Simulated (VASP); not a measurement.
Output of a VASP run:

File OUTCAR:
```
 ion  position               nearest neighbor table
   1  0.000  0.000  0.000-   2 2.05   2 2.05   2 2.05   2 2.05   2 2.05   2 2.05
   2  0.500  0.500  0.500-   1 2.05   1 2.05   1 2.05   1 2.05   1 2.05   1 2.05
  LATTYP: Found a face centered cubic cell.
 ALAT       =     4.1056838356
 Subroutine PRICEL returns:
 Original cell was already a primitive cell.
 Subroutine GETGRP returns: Found 48 space group operations
The static configuration has the point symmetry O_h .
The dynamic configuration has the point symmetry O_h .
 Subroutine INISYM returns: Found 48 space group operations
 Subroutine IBZKPT returns following result:
 Found    165 irreducible k-points:

 Following reciprocal coordinates:
            Coordinates               Weight
  0.000000  0.000000  0.000000      1.000000
  0.058824  0.000000  0.000000      8.000000
  0.117647  0.000000  0.000000      8.000000
  0.176471  0.000000  0.000000      8.000000
  0.235294  0.000000  0.000000      8.000000
  0.294118  0.000000  0.000000      8.000000
  0.352941  0.000000  0.000000      8.000000
  0.411765  0.000000  0.000000      8.000000
  0.470588  0.000000  0.000000      8.000000
  0.058824  0.058824  0.000000      6.000000
  0.117647  0.058824  0.000000     24.000000
  0.176471  0.058824  0.000000     24.000000
  0.235294  0.058824  0.000000     24.000000
  0.294118  0.058824  0.000000     24.000000
  0.352941  0.058824  0.000000     24.000000
  0.411765  0.058824  0.000000     24.000000
  0.470588  0.058824  0.000000     24.000000
 -0.470588  0.058824  0.000000     24.000000
 -0.411765  0.058824  0.000000     24.000000
 -0.352941  0.058824  0.000000     24.000000
 -0.294118  0.058824  0.000000     24.000000
 -0.235294  0.058824  0.000000     24.000000
 -0.176471  0.058824  0.000000     24.000000
 -0.117647  0.058824  0.000000     24.000000
 -0.058824  0.058824  0.000000     12.000000
  0.117647  0.117647  0.000000      6.000000
  0.176471  0.117647  0.000000     24.000000
  0.235294  0.117647  0.000000     24.000000
  0.294118  0.117647  0.000000     24.000000
  0.352941  0.117647  0.000000     24.000000
  0.411765  0.117647  0.000000     24.000000
  0.470588  0.117647  0.000000     24.000000
 -0.470588  0.117647  0.000000     24.000000
 -0.411765  0.117647  0.000000     24.000000
 -0.352941  0.117647  0.000000     24.000000
 -0.294118  0.117647  0.000000     24.000000
 -0.235294  0.117647  0.000000     24.000000
 -0.176471  0.117647  0.000000     24.000000
 -0.117647  0.117647  0.000000     12.000000
  0.176471  0.176471  0.000000      6.000000
   k-points           NKPTS =    165   k-points in BZ     NKDIM =    165   number of bands    NBANDS=     13
   number of dos      NEDOS =    601   number of ions     NIONS =      2
   total plane-waves  NPLWV =  13824
   dimension x,y,z NGX =    24 NGY =   24 NGZ =   24
   dimension x,y,z NGXF=    48 NGYF=   48 NGZF=   48
   ions per type =               1   1
   PREC   = accura    normal or accurate (medium, high low for compatibility)
   ISTART =      0    job   : 0-new  1-cont  2-samecut
   ICHARG =      2    charge: 1-file 2-atom 10-const
   ISPIN  =      1    spin polarized calculation?
   LNONCOLLINEAR =      F non collinear calculations
   LSORBIT =      F    spin-orbit coupling
   INIWAV =      1    electr: 0-lowe 1-rand  2-diag
   ENCUT  =  520.0 eV  38.22 Ry    6.18 a.u.   5.40  5.40  5.40*2*pi/ulx,y,z
   NELM   =    100;   NELMIN=  2; NELMDL= -5     # of ELM steps
   EDIFF  = 0.1E-06   stopping-criterion for ELM
   LREAL  =      F    real-space projection
   NLSPLINE    = F    spline interpolate recip. space projectors
   LMAXMIX     =    4 max onsite mixed and CHGCAR
   VOSKOWN=      0    Vosko Wilk Nusair interpolation
   EDIFFG = 0.1E-05   stopping-criterion for IOM
   NSW    =      0    number of steps for IOM
   NBLOCK =      1;   KBLOCK =      1    inner block; outer block
   IBRION =     -1    ionic relax: 0-MD 1-quasi-New 2-CG
...
```

OSZICAR:
```
       N       E                     dE             d eps       ncg     rms          rms(c)
DAV:   1     0.143574538843E+03    0.14357E+03   -0.10322E+04  4306   0.161E+03
DAV:   2    -0.282225733259E+02   -0.17180E+03   -0.16698E+03  4613   0.440E+02
DAV:   3    -0.358777372326E+02   -0.76552E+01   -0.75792E+01  4727   0.960E+01
DAV:   4    -0.359857128608E+02   -0.10798E+00   -0.10799E+00  4875   0.112E+01
DAV:   5    -0.359869777522E+02   -0.12649E-02   -0.12656E-02  4898   0.112E+00    0.339E+01
DAV:   6    -0.256163247069E+02    0.10371E+02   -0.35613E+01  5591   0.868E+01    0.864E+00
DAV:   7    -0.256675921923E+02   -0.51267E-01   -0.70345E+00  4457   0.382E+01    0.869E+00
DAV:   8    -0.256179739952E+02    0.49618E-01   -0.56146E-01  4455   0.104E+01    0.137E+00
DAV:   9    -0.256205704022E+02   -0.25964E-02   -0.10370E-01  4340   0.376E+00    0.269E-01
DAV:  10    -0.256022313402E+02    0.18339E-01   -0.15423E-02  4325   0.176E+00    0.179E-01
DAV:  11    -0.256010349351E+02    0.11964E-02   -0.43122E-03  4290   0.838E-01    0.124E-01
DAV:  12    -0.256026131449E+02   -0.15782E-02   -0.25034E-03  4290   0.562E-01    0.468E-02
DAV:  13    -0.256025630525E+02    0.50092E-04   -0.77434E-04  4300   0.339E-01    0.160E-02
DAV:  14    -0.256026019150E+02   -0.38862E-04   -0.33667E-05  4315   0.679E-02    0.275E-03
DAV:  15    -0.256026017558E+02    0.15916E-06   -0.16830E-06  4960   0.158E-02    0.246E-03
DAV:  16    -0.256026054025E+02   -0.36467E-05   -0.84743E-07  4325   0.102E-02    0.484E-03
DAV:  17    -0.256026041269E+02    0.12755E-05   -0.25915E-07  4290   0.605E-03    0.306E-03
DAV:  18    -0.256026045199E+02   -0.39293E-06   -0.96307E-08  2145   0.356E-03    0.319E-04
DAV:  19    -0.256026042898E+02    0.23007E-06   -0.87528E-09  2145   0.136E-03    0.371E-04
DAV:  20    -0.256026042751E+02    0.14718E-07   -0.13166E-09  2145   0.463E-04
   1 F= -.25602604E+02 E0= -.25602604E+02  d E =0.000000E+00
       N       E                     dE             ncg
```

OUTCAR:
```
------------------------ aborting loop because EDIFF is reached ----------------------------------------
  FORCE on cell =-STRESS in cart. coord.  units (eV):
  Direction    XX          YY          ZZ          XY          YZ          ZX
  --------------------------------------------------------------------------------------
  Total       -0.0038064     -0.0038064     -0.0038064      0.0000000      0.0000000     -0.0000000
  in kB       -0.3524758     -0.3524758     -0.3524758      0.0000000      0.0000000     -0.0000000
  external PRESSURE =      -0.3524758 kB  Pullay stress =       0.0000000 kB
  volume of cell :       17.30
      direct lattice vectors                 reciprocal lattice vectors
     0.000000000  2.052841918  2.052841918    -0.243564785  0.243564785  0.243564785
     2.052841918  0.000000000  2.052841918     0.243564785 -0.243564785  0.243564785
     2.052841918  2.052841918  0.000000000     0.243564785  0.243564785 -0.243564785
 POSITION                                       TOTAL-FORCE (eV/Angst)
 -----------------------------------------------------------------------------------
      0.00000      0.00000      0.00000        -0.000000      0.000000      0.000000
      2.05284      2.05284      2.05284         0.000000     -0.000000     -0.000000
 -----------------------------------------------------------------------------------
    total drift:                                0.000000     -0.000000     -0.000000
  FREE ENERGIE OF THE ION-ELECTRON SYSTEM (eV)
  ---------------------------------------------------
  free  energy   TOTEN  =       -25.6026042751 eV

  energy  without entropy=      -25.6026042751  energy(sigma->0) =      -25.60260428

 total charge

# of ion       s       p       d       tot
------------------------------------------
    1        2.235   6.283   3.134  11.651
    2        1.257   2.555   0.000   3.812
--------------------------------------------------
tot          3.492   8.837   3.134  15.463
```
(Selected blocks of OUTCAR.)

POSCAR:
```
VN
1
    0.0000000000     2.0528419178     2.0528419178
    2.0528419178     0.0000000000     2.0528419178
    2.0528419178     2.0528419178    -0.0000000000
V N
1 1
Direct
  0.0000000000   0.0000000000   0.0000000000
  0.5000000000   0.5000000000   0.5000000000
```

Problem. Reconstruct the remaining input files.

Solution. Several could match; the one computed here: the input of the run itself, r2SCAN meta-GGA, plane waves, VASP's PBE PAW potentials (set 64).

### KPOINTS_OPT
```
k-points along high-symmetry lines
10
Line-mode
Reciprocal
  0.000000   0.000000   0.000000 ! GAMMA
  0.500000   0.000000   0.500000 ! X

  0.500000   0.000000   0.500000 ! X
  0.625000   0.250000   0.625000 ! U

  0.375000   0.375000   0.750000 ! K
  0.000000   0.000000   0.000000 ! GAMMA

  0.000000   0.000000   0.000000 ! GAMMA
  0.500000   0.500000   0.500000 ! L

  0.500000   0.500000   0.500000 ! L
  0.500000   0.250000   0.750000 ! W

  0.500000   0.250000   0.750000 ! W
  0.500000   0.000000   0.500000 ! X
```

**KPOINTS**
```
Automatic mesh
0
Gamma
17 17 17
0 0 0
```

### INCAR
```
ALGO  =  Normal
EDIFF  =  1E-7
ENCUT  =  520
ISIF  =  2
ISMEAR  =  -5
LASPH  =  .TRUE.
LCHARG  =  .FALSE.
LMAXMIX  =  4
LMIXTAU  =  .TRUE.
LORBIT  =  11
LREAL  =  .FALSE.
LWAVE  =  .FALSE.
METAGGA  =  R2SCAN
NEDOS  =  601
NELM  =  100
PREC  =  Accurate
SYSTEM  =  VN
```

POTCAR, in this order: V_sv N (PBE.64 set). Program: vasp_std.

For a metal the tetrahedron method with Blöchl corrections gives inexact stress and forces.

The compound is VN in the rock salt structure, which distorts at low temperature. It was relaxed first. The run is not spin-polarised, so no magnetic state was tried. VASP warned that the highest band is occupied, so more bands are needed.
